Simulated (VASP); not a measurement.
These are PBEsol GGA, VASP's PBE PAW potentials (set 64) (plane waves; VASP 6.6.1) values and carry that method's errors.

VASP input:

**INCAR**
```
! general
SYSTEM  = AuZn
PREC    = Accurate
ENCUT   = 530
LREAL   = .False.
LASPH   = .True.

! electronic loop
EDIFF   = 1E-7
NELM    = 100
ALGO    = Normal
LMAXMIX = 6

! smearing
ISMEAR  = 1
SIGMA   = 0.1

! functional
GGA     = PS

! ions
IBRION  = 6
NSW     = 1
ISIF    = 3
POTIM   = 0.015
NFREE   = 2

! output
LWAVE   = .False.
LCHARG  = .False.
```

POSCAR:
```
AuZn
1
    3.1270379203     0.0000000000     0.0000000000
    0.0000000000     3.1270379203     0.0000000000
    0.0000000000     0.0000000000     3.1270379203
Zn Au
1 1
Direct
  0.5000000000   0.5000000000   0.5000000000
  0.0000000000   0.0000000000   0.0000000000
```

### KPOINTS
```
Automatic mesh
0
Gamma
11 11 11
0 0 0
```

POTCAR, in this order: Zn Au (PBE.64 set). Program: vasp_std.

The resulting files:

**OUTCAR**
```
 ion  position               nearest neighbor table
   1  0.500  0.500  0.500-   2 2.71   2 2.71   2 2.71   2 2.71   2 2.71   2 2.71   2 2.71   2 2.71
  LATTYP: Found a simple cubic cell.
 ALAT       =     3.1270379203
 Subroutine PRICEL returns:
 Original cell was already a primitive cell.
 Subroutine GETGRP returns: Found 48 space group operations
The static configuration has the point symmetry O_h .
The dynamic configuration has the point symmetry O_h .
 Subroutine INISYM returns: Found 48 space group operations
 Subroutine IBZKPT returns following result:
 Found     56 irreducible k-points:

 Following reciprocal coordinates:
            Coordinates               Weight
  0.000000  0.000000  0.000000      1.000000
  0.090909  0.000000  0.000000      6.000000
  0.181818  0.000000  0.000000      6.000000
  0.272727  0.000000  0.000000      6.000000
  0.363636  0.000000  0.000000      6.000000
  0.454545  0.000000  0.000000      6.000000
  0.090909  0.090909  0.000000     12.000000
  0.181818  0.090909  0.000000     24.000000
  0.272727  0.090909  0.000000     24.000000
  0.363636  0.090909  0.000000     24.000000
  0.454545  0.090909  0.000000     24.000000
  0.181818  0.181818  0.000000     12.000000
  0.272727  0.181818  0.000000     24.000000
  0.363636  0.181818  0.000000     24.000000
  0.454545  0.181818  0.000000     24.000000
  0.272727  0.272727  0.000000     12.000000
  0.363636  0.272727  0.000000     24.000000
  0.454545  0.272727  0.000000     24.000000
  0.363636  0.363636  0.000000     12.000000
  0.454545  0.363636  0.000000     24.000000
  0.454545  0.454545  0.000000     12.000000
  0.090909  0.090909  0.090909      8.000000
  0.181818  0.090909  0.090909     24.000000
  0.272727  0.090909  0.090909     24.000000
  0.363636  0.090909  0.090909     24.000000
...
```

OSZICAR:
```
...
       N       E                     dE             d eps       ncg     rms          rms(c)
DAV:   1    -0.602506421093E+01   -0.73846E-01   -0.14225E+00 12953   0.111E+01    0.160E+00
DAV:   2    -0.597530267960E+01    0.49762E-01   -0.35918E-02 12791   0.331E+00    0.932E-01
DAV:   3    -0.595105071178E+01    0.24252E-01   -0.31968E-02 14511   0.301E+00    0.130E-01
DAV:   4    -0.595122769815E+01   -0.17699E-03   -0.27015E-03 11736   0.597E-01    0.861E-02
DAV:   5    -0.595121926366E+01    0.84345E-05   -0.40252E-05 14996   0.166E-01    0.247E-02
DAV:   6    -0.595121851196E+01    0.75169E-06   -0.55615E-06 15628   0.651E-02    0.453E-03
DAV:   7    -0.595121853945E+01   -0.27485E-07   -0.78764E-07 11981   0.111E-02
   9 F= -.59512185E+01 E0= -.59510006E+01  d E =-.653937E-03
       N       E                     dE             d eps       ncg     rms          rms(c)
DAV:   1    -0.598637705438E+01   -0.35159E-01   -0.12985E+00 12924   0.104E+01    0.107E+00
DAV:   2    -0.596393904266E+01    0.22438E-01   -0.18347E-02 12841   0.240E+00    0.641E-01
DAV:   3    -0.595111535690E+01    0.12824E-01   -0.15329E-02 14361   0.229E+00    0.846E-02
DAV:   4    -0.595118782523E+01   -0.72468E-04   -0.15357E-03 11953   0.422E-01    0.402E-02
DAV:   5    -0.595120975282E+01   -0.21928E-04   -0.50238E-05 13305   0.119E-01    0.655E-03
DAV:   6    -0.595121657104E+01   -0.68182E-05   -0.49553E-06 13213   0.328E-02    0.323E-03
DAV:   7    -0.595121787060E+01   -0.12996E-05   -0.16384E-07  8877   0.776E-03    0.736E-04
DAV:   8    -0.595121852267E+01   -0.65207E-06   -0.40024E-08  6001   0.262E-03    0.235E-04
DAV:   9    -0.595121851758E+01    0.50918E-08   -0.70429E-09  5777   0.146E-03
  10 F= -.59512185E+01 E0= -.59510005E+01  d E =-.653963E-03
       N       E                     dE             d eps       ncg     rms          rms(c)
DAV:   1    -0.602503756297E+01   -0.73819E-01   -0.14768E+00 12698   0.113E+01    0.160E+00
DAV:   2    -0.597528829603E+01    0.49749E-01   -0.36407E-02 12707   0.331E+00    0.932E-01
DAV:   3    -0.595105287042E+01    0.24235E-01   -0.32058E-02 14495   0.301E+00    0.130E-01
DAV:   4    -0.595122746973E+01   -0.17460E-03   -0.26842E-03 11806   0.586E-01    0.855E-02
DAV:   5    -0.595121900133E+01    0.84684E-05   -0.38033E-05 14610   0.166E-01    0.248E-02
DAV:   6    -0.595121851195E+01    0.48938E-06   -0.55004E-06 15582   0.654E-02    0.449E-03
DAV:   7    -0.595121853841E+01   -0.26461E-07   -0.75222E-07 11918   0.103E-02
  11 F= -.59512185E+01 E0= -.59510006E+01  d E =-.653941E-03
       N       E                     dE             d eps       ncg     rms          rms(c)
DAV:   1    -0.596953517881E+01   -0.18317E-01   -0.13318E+00 12567   0.103E+01    0.107E+00
DAV:   2    -0.595325955423E+01    0.16276E-01   -0.19232E-02 12518   0.243E+00    0.640E-01
DAV:   3    -0.594987496796E+01    0.33846E-02   -0.15716E-02 13791   0.227E+00    0.804E-02
DAV:   4    -0.595048308943E+01   -0.60812E-03   -0.15447E-03 11967   0.411E-01    0.436E-02
DAV:   5    -0.595115027435E+01   -0.66718E-03   -0.57147E-05 13707   0.114E-01    0.573E-03
DAV:   6    -0.595119121938E+01   -0.40945E-04   -0.49858E-06 13041   0.340E-02    0.310E-03
DAV:   7    -0.595120789736E+01   -0.16678E-04   -0.14109E-07  8601   0.655E-03    0.927E-04
DAV:   8    -0.595121822273E+01   -0.10325E-04   -0.34541E-08  5980   0.237E-03    0.195E-04
DAV:   9    -0.595121838863E+01   -0.16590E-06   -0.79851E-09  5777   0.152E-03    0.853E-05
DAV:  10    -0.595121850560E+01   -0.11697E-06   -0.12540E-09  5602   0.837E-04    0.368E-05
DAV:  11    -0.595121852891E+01   -0.23309E-07   -0.37659E-10  5595   0.312E-04
  12 F= -.59512185E+01 E0= -.59510005E+01  d E =-.653962E-03
       N       E                     dE             d eps       ncg     rms          rms(c)
DAV:   1    -0.602505834811E+01   -0.73840E-01   -0.14732E+00 13008   0.113E+01    0.160E+00
DAV:   2    -0.597528925644E+01    0.49769E-01   -0.36204E-02 12698   0.331E+00    0.932E-01
DAV:   3    -0.595105128170E+01    0.24238E-01   -0.32031E-02 14530   0.301E+00    0.131E-01
DAV:   4    -0.595122780865E+01   -0.17653E-03   -0.27040E-03 11897   0.601E-01    0.866E-02
DAV:   5    -0.595121925003E+01    0.85586E-05   -0.40593E-05 14754   0.165E-01    0.255E-02
DAV:   6    -0.595121851057E+01    0.73946E-06   -0.56138E-06 15772   0.650E-02    0.457E-03
DAV:   7    -0.595121853836E+01   -0.27797E-07   -0.80802E-07 12114   0.114E-02
  13 F= -.59512185E+01 E0= -.59510006E+01  d E =-.653937E-03
       N       E                     dE             d eps       ncg     rms          rms(c)
DAV:   1    -0.595370566828E+01   -0.24872E-02   -0.17587E+00  4529   0.119E+01    0.712E-01
DAV:   2    -0.594933226799E+01    0.43734E-02   -0.13050E-02  4328   0.199E+00    0.441E-01
DAV:   3    -0.595159488323E+01   -0.22626E-02   -0.87796E-03  5132   0.173E+00    0.240E-02
DAV:   4    -0.595189603670E+01   -0.30115E-03   -0.89204E-04  4256   0.344E-01    0.148E-02
DAV:   5    -0.595198805704E+01   -0.92020E-04   -0.77887E-06  4685   0.432E-02    0.666E-03
DAV:   6    -0.595205644766E+01   -0.68391E-04   -0.87534E-07  4473   0.150E-02    0.973E-04
DAV:   7    -0.595206253122E+01   -0.60836E-05   -0.10788E-07  2443   0.315E-03    0.222E-04
DAV:   8    -0.595206299664E+01   -0.46542E-06   -0.11058E-08  2128   0.133E-03    0.110E-04
DAV:   9    -0.595206313372E+01   -0.13708E-06   -0.18674E-09  1995   0.676E-04    0.635E-05
DAV:  10    -0.595206316403E+01   -0.30318E-07   -0.52860E-10  1974   0.379E-04
  14 F= -.59520632E+01 E0= -.59518850E+01  d E =-.534353E-03
       N       E                     dE             d eps       ncg     rms          rms(c)
DAV:   1    -0.595180012486E+01    0.26301E-03   -0.32220E+00  4053   0.145E+01    0.726E-02
DAV:   2    -0.595207842456E+01   -0.27830E-03   -0.32024E-03  4298   0.664E-01    0.417E-02
DAV:   3    -0.595206444952E+01    0.13975E-04   -0.11017E-04  4473   0.790E-02    0.826E-03
DAV:   4    -0.595206327337E+01    0.11761E-05   -0.44823E-06  4396   0.281E-02    0.524E-03
DAV:   5    -0.595206318092E+01    0.92451E-07   -0.10184E-06  4445   0.917E-03    0.598E-04
DAV:   6    -0.595206317951E+01    0.14111E-08   -0.21654E-08  2156   0.306E-03
  15 F= -.59520632E+01 E0= -.59518851E+01  d E =-.534351E-03
       N       E                     dE             d eps       ncg     rms          rms(c)
DAV:   1    -0.595088835888E+01    0.11748E-02   -0.25186E+00  3780   0.124E+01    0.545E-02
DAV:   2    -0.595224557313E+01   -0.13572E-02   -0.13985E-02  4137   0.119E+00    0.695E-02
DAV:   3    -0.595233630783E+01   -0.90735E-04   -0.25581E-04  4613   0.128E-01    0.840E-02
DAV:   4    -0.595205798280E+01    0.27833E-03   -0.13668E-03  3843   0.211E-01    0.189E-02
DAV:   5    -0.595205421097E+01    0.37718E-05   -0.24405E-05  4144   0.427E-02    0.120E-02
DAV:   6    -0.595205261403E+01    0.15969E-05   -0.57260E-06  4067   0.141E-02    0.363E-03
DAV:   7    -0.595205259429E+01    0.19742E-07   -0.12076E-07  3253   0.315E-03
  16 F= -.59520526E+01 E0= -.59518745E+01  d E =-.534361E-03
       N       E                     dE             d eps       ncg     rms          rms(c)
DAV:   1    -0.594916241686E+01    0.28902E-02   -0.40448E+00  3780   0.116E+01    0.998E-02
DAV:   2    -0.595251838625E+01   -0.33560E-02   -0.35612E-02  4123   0.178E+00    0.113E-01
DAV:   3    -0.595282805973E+01   -0.30967E-03   -0.73803E-04  4298   0.205E-01    0.144E-01
DAV:   4    -0.595206922528E+01    0.75883E-03   -0.36339E-03  3808   0.353E-01    0.229E-02
DAV:   5    -0.595206864355E+01    0.58173E-06   -0.43112E-05  4319   0.592E-02    0.187E-02
DAV:   6    -0.595205279869E+01    0.15845E-04   -0.47768E-05  3871   0.386E-02    0.339E-03
DAV:   7    -0.595205261554E+01    0.18315E-06   -0.29158E-06  4431   0.111E-02    0.199E-03
DAV:   8    -0.595205256862E+01    0.46928E-07   -0.19310E-07  2951   0.316E-03
  17 F= -.59520526E+01 E0= -.59518744E+01  d E =-.534359E-03
```

### OUTCAR
```
------------------------ aborting loop because EDIFF is reached ----------------------------------------
  FORCE on cell =-STRESS in cart. coord.  units (eV):
  Direction    XX          YY          ZZ          XY          YZ          ZX
  --------------------------------------------------------------------------------------
  Total        0.0741906      0.0763248      0.0763248      0.0000000      0.0000000      0.0000000
  in kB        3.8874089      3.9992331      3.9992331      0.0000000      0.0000000      0.0000000
  external PRESSURE =       3.9619584 kB  Pullay stress =       0.0000000 kB
  volume of cell :       30.58
      direct lattice vectors                 reciprocal lattice vectors
     3.127037920  0.000000000  0.000000000     0.319791453  0.000000000  0.000000000
     0.000000000  3.127037920  0.000000000     0.000000000  0.319791453  0.000000000
     0.000000000  0.000000000  3.127037920     0.000000000  0.000000000  0.319791453
 POSITION                                       TOTAL-FORCE (eV/Angst)
 -----------------------------------------------------------------------------------
      1.56352      1.56352      1.56352        -0.056465      0.000000     -0.000000
     -0.01500      0.00000      0.00000         0.056465      0.000000      0.000000
 -----------------------------------------------------------------------------------
    total drift:                               -0.000076      0.000000      0.000000
  FREE ENERGIE OF THE ION-ELECTRON SYSTEM (eV)
  ---------------------------------------------------
  free  energy   TOTEN  =        -5.9520525686 eV

  energy  without entropy=       -5.9515182094  energy(sigma->0) =       -5.95187445

   1 f  =    4.318069 THz    27.131230 2PiTHz  144.035290 cm-1    17.858092 meV
             X         Y         Z           dx          dy          dz
      1.563519  1.563519  1.563519    -0.865603    0.000000   -0.000000
      0.000000  0.000000  0.000000     0.500731   -0.000000    0.000000

   2 f  =    4.318069 THz    27.131230 2PiTHz  144.035290 cm-1    17.858092 meV
             X         Y         Z           dx          dy          dz
      1.563519  1.563519  1.563519    -0.000000   -0.865603    0.000000
      0.000000  0.000000  0.000000     0.000000    0.500731    0.000000

   3 f  =    4.318069 THz    27.131230 2PiTHz  144.035290 cm-1    17.858092 meV
             X         Y         Z           dx          dy          dz
      1.563519  1.563519  1.563519     0.000000   -0.000000   -0.865603
      0.000000  0.000000  0.000000     0.000000    0.000000    0.500731

   4 f/i=    0.007430 THz     0.046683 2PiTHz    0.247833 cm-1     0.030727 meV
             X         Y         Z           dx          dy          dz
      1.563519  1.563519  1.563519     0.000000   -0.000000   -0.500731
      0.000000  0.000000  0.000000     0.000000    0.000000   -0.865603

   5 f/i=    0.007430 THz     0.046683 2PiTHz    0.247833 cm-1     0.030727 meV
             X         Y         Z           dx          dy          dz
      1.563519  1.563519  1.563519     0.500731   -0.000000    0.000000
      0.000000  0.000000  0.000000     0.865603    0.000000    0.000000

   6 f/i=    0.007430 THz     0.046683 2PiTHz    0.247833 cm-1     0.030727 meV
             X         Y         Z           dx          dy          dz
      1.563519  1.563519  1.563519    -0.000000    0.500731   -0.000000
      0.000000  0.000000  0.000000     0.000000    0.865603    0.000000

 ELASTIC MODULI CONTR FROM IONIC RELAXATION (kBar)
 Direction    XX          YY          ZZ          XY          YZ          ZX
 --------------------------------------------------------------------------------
 XX           0.0000      0.0000      0.0000      0.0000      0.0000      0.0000
 YY           0.0000      0.0000      0.0000      0.0000      0.0000      0.0000
 ZZ           0.0000      0.0000      0.0000      0.0000      0.0000      0.0000
 XY           0.0000      0.0000      0.0000      0.0000      0.0000      0.0000
 YZ           0.0000      0.0000      0.0000      0.0000      0.0000      0.0000
 ZX           0.0000      0.0000      0.0000      0.0000      0.0000      0.0000
 --------------------------------------------------------------------------------

 TOTAL ELASTIC MODULI (kBar)
 Direction    XX          YY          ZZ          XY          YZ          ZX
 --------------------------------------------------------------------------------
 XX        1264.2354   1516.4334   1516.4334     -0.0000     -0.0000     -0.0000
 YY        1516.4334   1264.2354   1516.4334      0.0000     -0.0000     -0.0000
 ZZ        1516.4334   1516.4334   1264.2354      0.0000     -0.0000      0.0000
 XY          -0.0000      0.0000      0.0000    590.2162      0.0000      0.0000
 YZ          -0.0000     -0.0000     -0.0000      0.0000    590.2162      0.0000
 ZX          -0.0000     -0.0000      0.0000      0.0000      0.0000    590.2162
 --------------------------------------------------------------------------------
```
(Selected blocks of OUTCAR.)

Finite-difference elastic constants of metals are sensitive to mesh and smearing; shear constants can be off by tens of GPa. Here C11 comes out below C12, which would make the cubic cell unstable to a tetragonal shear. With only one mesh and one smearing run, that sign is not settled and is no proof that CsCl-type AuZn is unstable.

The compound is AuZn in the CsCl type structure. It was relaxed first. The electron count is odd and the run is not spin-polarised, which forces a metal.
